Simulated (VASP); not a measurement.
Computed with PBE GGA with D3 dispersion (Becke-Johnson damping), VASP's PBE PAW potentials (set 64) (plane waves; VASP 6.6.1).

A VASP calculation is set up with these files.

File KPOINTS:
```
Automatic
0
gamma
  4 4 1
```

**INCAR**
```
SYSTEM = MoTe2 on Pt
PREC = Normal
ENCUT = 350
EDIFF = 1E-6
NELM = 100
ALGO = Normal
LREAL = Auto
LASPH = .TRUE.
ISMEAR = 1
SIGMA = 0.1
GGA = PE
IVDW = 12
LMAXMIX = 6
LWAVE = .FALSE.
LCHARG = .FALSE.
NELMIN = 4
LDIPOL = .TRUE.
IDIPOL = 3
DIPOL = 0.5 0.5 0.5
SYMPREC = 1E-4
LVHAR = .TRUE.
LORBIT = 11
```

File POSCAR:
```
MoTe2 on Pt
1
    7.0400000000     0.0000000000     0.0000000000
   -3.5200000000     6.0968190000     0.0000000000
    0.0000000000     0.0000000000    28.2913190000
Pt Te Mo
28 8 4
Direct
  0.0000000000   0.0000000000   0.2597124058
  0.1901374385   0.2375817512   0.3446282657
  0.2378004868   0.0481756265   0.4300109036
  0.0000000000   0.0000000000   0.5166113884
  0.1428268874   0.4284455739   0.2581466865
  0.3333330000   0.6666670000   0.3427765898
  0.3799147159   0.4756883362   0.4273101858
  0.1407946210   0.4301638353   0.5135526983
  0.2856186865   0.8571731126   0.2581466865
  0.4759369554   0.0951137240   0.3442394233
  0.5243116638   0.9042263797   0.4273101858
  0.2893692143   0.8592053790   0.5135526983
  0.4287018656   0.2854839876   0.2587883356
  0.6191767687   0.5240630446   0.3442394233
  0.6666670000   0.3333330000   0.4286786445
  0.4285700988   0.2874101437   0.5149439709
  0.5715544261   0.7143813135   0.2581466865
  0.7624182488   0.9525556872   0.3446282657
  0.8103751397   0.7621995132   0.4300109036
  0.5698361647   0.7106307857   0.5135526983
  0.7145160124   0.1432178779   0.2587883356
  0.9048862760   0.3808232313   0.3442394233
  0.9518243735   0.1896248603   0.4300109036
  0.7125898563   0.1411599551   0.5149439709
  0.8567821221   0.5712981344   0.2587883356
  0.0474443128   0.8098625615   0.3446282657
  0.0957736203   0.6200852841   0.4273101858
  0.8588400449   0.5714299012   0.5149439709
  0.5009731162   0.4981766887   0.7325582767
  0.4977021317   0.4975013709   0.6028712166
  0.5018233113   0.0027964276   0.7325582767
  0.5024986291   0.0002007608   0.6028712166
  0.9972035724   0.4990268838   0.7325582767
  0.9997992392   0.5022978683   0.6028712166
  0.0000000000   0.0000000000   0.7300311602
  0.0000000000   0.0000000000   0.6076166689
  0.6666670000   0.3333330000   0.6675139079
  0.6583024407   0.8289586014   0.6678377816
  0.1706571608   0.3416975593   0.6678377816
  0.1710413986   0.8293428392   0.6678377816
```

POTCAR, in this order: Pt Te Mo (PBE.64 set). Program: vasp_std. Read from the step before: WAVECAR.

The run wrote:

OUTCAR:
```
 ion  position               nearest neighbor table
   1  0.000  0.000  0.260-   9 2.66  17 2.66   5 2.66  21 2.66  13 2.66  25 2.66  18 2.85  26 2.85
                             2 2.85
   2  0.190  0.238  0.345-  18 2.66  26 2.66  10 2.66  22 2.66   6 2.66  14 2.66   7 2.80   1 2.85
                             3 2.86  23 2.86  13 2.88   5 2.89
   3  0.238  0.048  0.430-  23 2.66  19 2.66   7 2.66  27 2.66  15 2.66  11 2.67  12 2.82  16 2.86
                             2 2.86  26 2.86  10 2.87   4 2.89
   4  0.000  0.000  0.517-  36 2.57  24 2.66  16 2.66  28 2.66  12 2.68  20 2.68   8 2.68   3 2.89
                            23 2.89  19 2.89
   5  0.143  0.428  0.258-  21 2.66   1 2.66  17 2.66   9 2.66  13 2.66  25 2.66   6 2.85  22 2.88
                             2 2.89
   6  0.333  0.667  0.343-  10 2.66  22 2.66  14 2.66  26 2.66  18 2.66   2 2.66  27 2.84  11 2.84
                             7 2.84   9 2.85   5 2.85  17 2.85
   7  0.380  0.476  0.427-   3 2.66  27 2.66  11 2.66  23 2.66  15 2.67  19 2.67   2 2.80  14 2.81
                             6 2.84  20 2.87   8 2.89  16 2.91
   8  0.141  0.430  0.514-  28 2.63  20 2.66  12 2.66  24 2.66  16 2.67   4 2.68  23 2.82  34 2.85
                            27 2.87   7 2.89  30 3.43
   9  0.286  0.857  0.258-  13 2.66   1 2.66  17 2.66   5 2.66  25 2.66  21 2.66   6 2.85  10 2.88
                            26 2.89
  10  0.476  0.095  0.344-   2 2.66  26 2.66   6 2.66  22 2.66  14 2.66  18 2.66  11 2.81  15 2.84
                            13 2.86  21 2.87   3 2.87   9 2.88
  11  0.524  0.904  0.427-  23 2.66  27 2.66   7 2.66  19 2.66  15 2.67   3 2.67  18 2.80  10 2.81
                             6 2.84  12 2.87  20 2.89  24 2.91
  12  0.289  0.859  0.514-  24 2.63  20 2.66   8 2.66  16 2.66  28 2.67   4 2.68   3 2.82  32 2.85
                            11 2.87  27 2.89  34 3.43
  13  0.429  0.285  0.259-  21 2.66  25 2.66   9 2.66   1 2.66   5 2.66  17 2.66  10 2.86  14 2.87
                             2 2.88
  14  0.619  0.524  0.344-  26 2.66  18 2.66   6 2.66  22 2.66  10 2.66   2 2.66   7 2.81  15 2.84
                            25 2.86  13 2.87  19 2.87  17 2.88
  15  0.667  0.333  0.429-  23 2.66   3 2.66  19 2.66  11 2.67  27 2.67   7 2.67  22 2.84  10 2.84
                            14 2.84  24 2.89  28 2.89  16 2.89
  16  0.429  0.287  0.515-  20 2.63   4 2.66  12 2.66  24 2.67  28 2.67   8 2.67  30 2.81   3 2.86
                            15 2.89   7 2.91  32 3.41
  17  0.572  0.714  0.258-  25 2.66   1 2.66   9 2.66   5 2.66  21 2.66  13 2.66   6 2.85  14 2.88
                            18 2.89
  18  0.762  0.953  0.345-  26 2.66   2 2.66  22 2.66  14 2.66   6 2.66  10 2.66  11 2.80   1 2.85
                            23 2.86  19 2.86  21 2.88  17 2.89
  19  0.810  0.762  0.430-   3 2.66  23 2.66  27 2.66  11 2.66  15 2.66   7 2.67  20 2.82  28 2.86
                            26 2.86  18 2.86  14 2.87   4 2.89
  20  0.570  0.711  0.514-  16 2.63  12 2.66   8 2.66  28 2.66  24 2.67   4 2.68  19 2.82  30 2.85
                             7 2.87  11 2.89  32 3.43
  21  0.715  0.143  0.259-  13 2.66  25 2.66   5 2.66   1 2.66  17 2.66   9 2.66  22 2.86  10 2.87
                            18 2.88
  22  0.905  0.381  0.344-  18 2.66   2 2.66   6 2.66  14 2.66  10 2.66  26 2.66  27 2.81  15 2.84
                            21 2.86  25 2.87  23 2.87   5 2.88
  23  0.952  0.190  0.430-   3 2.66  19 2.66  11 2.66   7 2.66  15 2.66  27 2.67   8 2.82  24 2.86
                            18 2.86   2 2.86  22 2.87   4 2.89
  24  0.713  0.141  0.515-  12 2.63   4 2.66   8 2.66  16 2.67  28 2.67  20 2.67  32 2.81  23 2.86
                            15 2.89  11 2.91  34 3.41
  25  0.857  0.571  0.259-  13 2.66  21 2.66  17 2.66   1 2.66   9 2.66   5 2.66  14 2.86  22 2.87
                            26 2.88
  26  0.047  0.810  0.345-  18 2.66   2 2.66  14 2.66  10 2.66   6 2.66  22 2.66  27 2.80   1 2.85
                            19 2.86   3 2.86  25 2.88   9 2.89
  27  0.096  0.620  0.427-  19 2.66   7 2.66  11 2.66   3 2.66  15 2.67  23 2.67  26 2.80  22 2.81
                             6 2.84   8 2.87  12 2.89  28 2.91
  28  0.859  0.571  0.515-   8 2.63   4 2.66  20 2.66  16 2.67  24 2.67  12 2.67  34 2.81  19 2.86
                            15 2.89  27 2.91  30 3.41
  29  0.501  0.498  0.733-  39 2.72  38 2.72  37 2.73  33 3.49  31 3.49  35 3.52  35 3.52  33 3.55
                            31 3.55  30 3.67
  30  0.498  0.498  0.603-  39 2.71  38 2.73  37 2.73  16 2.81  20 2.85  28 3.41   8 3.43  36 3.51
                            34 3.52  32 3.52  34 3.52  32 3.52  36 3.54  29 3.67
  31  0.502  0.003  0.733-  38 2.72  40 2.72  37 2.73  29 3.49  33 3.49  35 3.52  35 3.52  33 3.55
                            29 3.55  32 3.67
  32  0.502  0.000  0.603-  38 2.71  40 2.73  37 2.73  24 2.81  12 2.85  16 3.41  20 3.43  36 3.51
                            30 3.52  34 3.52  34 3.52  30 3.52  36 3.54  31 3.67
  33  0.997  0.499  0.733-  40 2.72  39 2.72  37 2.73  29 3.49  31 3.49  35 3.52  35 3.52  29 3.55
                            31 3.55  34 3.67
  34  1.000  0.502  0.603-  40 2.71  39 2.73  37 2.73  28 2.81   8 2.85  24 3.41  12 3.43  36 3.51
                            30 3.52  32 3.52  30 3.52  32 3.52  36 3.54  33 3.67
  35  0.000  0.000  0.730-  38 2.73  39 2.73  40 2.73  36 3.46  31 3.52  29 3.52  33 3.52  31 3.52
                            33 3.52  29 3.52
  36  0.000  0.000  0.608-   4 2.57  38 2.69  39 2.69  40 2.69  35 3.46  32 3.51  30 3.51  34 3.51
                            32 3.54  34 3.54  30 3.54
  37  0.667  0.333  0.668-  33 2.73  31 2.73  29 2.73  32 2.73  34 2.73  30 2.73
  38  0.658  0.829  0.668-  36 2.69  32 2.71  31 2.72  29 2.72  35 2.73  30 2.73  40 3.43  39 3.43
...
```

**OSZICAR**
```
       N       E                     dE             d eps       ncg     rms          rms(c)
DAV:   1    -0.235305847668E+03   -0.23531E+03   -0.13343E-01  2901   0.203E+00    0.364E+00
DAV:   2    -0.297855076202E+03   -0.62549E+02   -0.24100E+01  2964   0.358E+01    0.639E+01
DAV:   3    -0.235656447883E+03    0.62199E+02   -0.30659E+01  3165   0.323E+01    0.572E+00
DAV:   4    -0.235209456806E+03    0.44699E+00   -0.50747E+00  2200   0.471E+00    0.293E+00
DAV:   5    -0.235210631823E+03   -0.11750E-02   -0.54873E-01  2080   0.232E+00    0.209E+00
DAV:   6    -0.235188175388E+03    0.22456E-01   -0.15078E-01  2032   0.129E+00    0.130E+00
DAV:   7    -0.235170342565E+03    0.17833E-01   -0.20168E-02  2032   0.567E-01    0.616E-01
DAV:   8    -0.235164953679E+03    0.53889E-02   -0.38188E-03  2184   0.224E-01    0.508E-01
DAV:   9    -0.235163831814E+03    0.11219E-02   -0.72267E-04  1960   0.674E-02    0.499E-01
DAV:  10    -0.235165006645E+03   -0.11748E-02   -0.11526E-04  2088   0.539E-02    0.535E-01
DAV:  11    -0.235160396391E+03    0.46103E-02   -0.11509E-03  2320   0.191E-01    0.386E-01
DAV:  12    -0.235157844162E+03    0.25522E-02   -0.82701E-04  2280   0.132E-01    0.345E-01
DAV:  13    -0.235156813248E+03    0.10309E-02   -0.49067E-04  2104   0.791E-02    0.323E-01
DAV:  14    -0.235156050508E+03    0.76274E-03   -0.25737E-04  2120   0.740E-02    0.293E-01
DAV:  15    -0.235155389195E+03    0.66131E-03   -0.44530E-04  2264   0.100E-01    0.237E-01
DAV:  16    -0.235155443671E+03   -0.54476E-04   -0.32037E-04  1800   0.429E-02    0.146E-01
DAV:  17    -0.235155427093E+03    0.16578E-04   -0.30304E-05  1968   0.218E-02    0.116E-01
DAV:  18    -0.235155345954E+03    0.81139E-04   -0.29637E-05  2480   0.296E-02    0.894E-02
DAV:  19    -0.235155307973E+03    0.37981E-04   -0.24430E-05  2256   0.230E-02    0.751E-02
DAV:  20    -0.235155306616E+03    0.13569E-05   -0.18723E-05  1800   0.911E-03    0.408E-02
DAV:  21    -0.235155305739E+03    0.87684E-06   -0.82139E-07  1024   0.286E-03
   1 F= -.26038363E+03 E0= -.26038148E+03  d E =-.645661E-02
```

**OUTCAR**
```
------------------------ aborting loop because EDIFF is reached ----------------------------------------
 Edisp (eV)  -25.22832
  FORCE on cell =-STRESS in cart. coord.  units (eV):
  Direction    XX          YY          ZZ          XY          YZ          ZX
  --------------------------------------------------------------------------------------
  Total      30.27282    30.27282    -8.80727     0.00001     0.00000    -0.00000
  in kB      39.94242    39.94242   -11.62044     0.00002     0.00000    -0.00000
  external pressure =       22.75 kB  Pullay stress =        0.00 kB
  volume of cell :     1214.31
      direct lattice vectors                 reciprocal lattice vectors
     7.040000000  0.000000000  0.000000000     0.142045455  0.082009979  0.000000000
    -3.520000000  6.096819000  0.000000000     0.000000000  0.164019959  0.000000000
     0.000000000  0.000000000 28.291319000     0.000000000  0.000000000  0.035346532
 POSITION                                       TOTAL-FORCE (eV/Angst)
 -----------------------------------------------------------------------------------
      0.00000      0.00000      7.34761         0.000000     -0.000000      0.177339
      0.50228      1.44849      9.74999         0.000637     -0.007891     -0.025944
      1.50454      0.29372     12.16558         0.020709      0.019365     -0.012982
      0.00000      0.00000     14.61562         0.000000     -0.000000     -0.060997
     -0.50263      2.61216      7.30331         0.000162      0.005218      0.051451
     -0.00000      4.06455      9.69760         0.000000     -0.000000     -0.021333
      1.00018      2.90019     12.08917         0.015049      0.004176      0.006468
     -0.52298      2.62263     14.52908        -0.018190      0.005511     -0.025530
     -1.00649      5.22603      7.30331         0.004438     -0.002750      0.051451
      3.01580      0.57989      9.73899         0.035010     -0.012474     -0.007612
      0.50828      5.51290     12.08917        -0.011141      0.010945      0.006468
     -0.98724      5.23842     14.52908         0.013868      0.012997     -0.025530
      2.01316      1.74054      7.32146         0.004725     -0.008078      0.097808
      2.51430      3.19512      9.73899        -0.028308     -0.024083     -0.007612
      3.52000      2.03227     12.12788         0.000000     -0.000000      0.038919
      2.00545      1.75229     14.56844        -0.028279     -0.022020     -0.012919
      1.50912      4.35545      7.30331        -0.004600     -0.002469      0.051451
      2.01443      5.80756      9.74999         0.006515      0.004497     -0.025944
      3.02210      4.64699     12.16558         0.006416     -0.027617     -0.012982
      1.51023      4.33259     14.52908         0.004322     -0.018509     -0.025530
      4.52607      0.87317      7.32146         0.004633      0.008131      0.097808
      5.02990      2.32181      9.73899        -0.006702      0.036557     -0.007612
      6.03336      1.15611     12.16558        -0.027125      0.008252     -0.012982
      4.51975      0.86063     14.56844         0.033210     -0.013480     -0.012919
      4.02078      3.48310      7.32146        -0.009358     -0.000053      0.097808
     -2.51671      4.93759      9.74999        -0.007152      0.003394     -0.025944
     -1.50845      3.78055     12.08917        -0.003908     -0.015121      0.006468
      4.03480      3.48390     14.56844        -0.004931      0.035500     -0.012919
      1.77327      3.03729     20.72504        -0.084888      0.049065     -0.181856
      1.75262      3.03318     17.05602         0.053686     -0.038525     -0.071005
      3.52299      0.01705     20.72504        -0.000047     -0.098047     -0.181856
      3.53688      0.00122     17.05602         0.006521      0.065756     -0.071005
      5.26374      3.04248     20.72504         0.084935      0.048982     -0.181856
      5.27050      3.06242     17.05602        -0.060207     -0.027231     -0.071005
      0.00000      0.00000     20.65354         0.000000     -0.000000      0.053720
      0.00000      0.00000     17.19028         0.000000     -0.000000      0.129643
      3.52000      2.03227     18.88485         0.000000     -0.000000      0.063244
      1.71651      5.05401     18.89401         0.019071      0.018697      0.055275
     -0.00135      2.08327     18.89401         0.006656     -0.025865      0.055275
     -1.71516      5.05635     18.89401        -0.025728      0.007168      0.055275
 -----------------------------------------------------------------------------------
    total drift:                               -0.000622      0.000338     -0.034467
  FREE ENERGIE OF THE ION-ELECTRON SYSTEM (eV)
  ---------------------------------------------------
  free  energy   TOTEN  =      -260.3836301905 eV

  energy  without entropy=     -260.3771735768  energy(sigma->0) =     -260.38147799

 total charge

# of ion       s       p       d       tot
------------------------------------------
    1        0.684   0.551   8.031   9.265
    2        0.653   0.646   8.072   9.372
    3        0.664   0.649   8.075   9.388
    4        0.675   0.664   8.084   9.424
    5        0.678   0.541   8.039   9.257
    6        0.653   0.648   8.074   9.375
    7        0.664   0.648   8.080   9.392
    8        0.668   0.603   8.123   9.394
    9        0.678   0.541   8.039   9.257
   10        0.651   0.644   8.074   9.369
   11        0.664   0.648   8.080   9.392
   12        0.668   0.603   8.123   9.394
   13        0.679   0.544   8.036   9.259
   14        0.651   0.644   8.074   9.369
   15        0.661   0.643   8.073   9.376
   16        0.666   0.603   8.121   9.390
   17        0.678   0.541   8.039   9.257
   18        0.653   0.646   8.072   9.372
   19        0.664   0.649   8.075   9.388
   20        0.668   0.603   8.123   9.394
   21        0.679   0.544   8.036   9.259
   22        0.651   0.644   8.074   9.369
   23        0.664   0.649   8.075   9.388
   24        0.666   0.603   8.121   9.390
   25        0.679   0.544   8.036   9.259
   26        0.653   0.646   8.072   9.372
   27        0.664   0.648   8.080   9.392
   28        0.666   0.603   8.121   9.390
   29        1.384   1.974   0.060   3.419
   30        1.374   1.908   0.110   3.391
   31        1.384   1.974   0.060   3.419
   32        1.374   1.908   0.110   3.391
   33        1.384   1.974   0.060   3.419
   34        1.374   1.908   0.110   3.391
   35        1.384   1.973   0.062   3.419
   36        1.366   1.962   0.108   3.436
   37        0.352   0.422   4.393   5.167
   38        0.357   0.432   4.410   5.199
   39        0.357   0.432   4.410   5.199
   40        0.357   0.432   4.410   5.199
--------------------------------------------------
tot         31.087  34.439 244.425 309.950
```
(Selected blocks of OUTCAR.)

This is a single-point run: its electronic loop converged, but the atoms are not fully relaxed, with forces up to about 0.2 eV/Å left.

The cell is a stack of two materials on one in-plane lattice. The Pt slab is compressed in plane to fit MoTe2 (Pt–Pt 2.66 Å within a layer, about 2.85 Å between layers), so it does not stand for unstrained Pt.
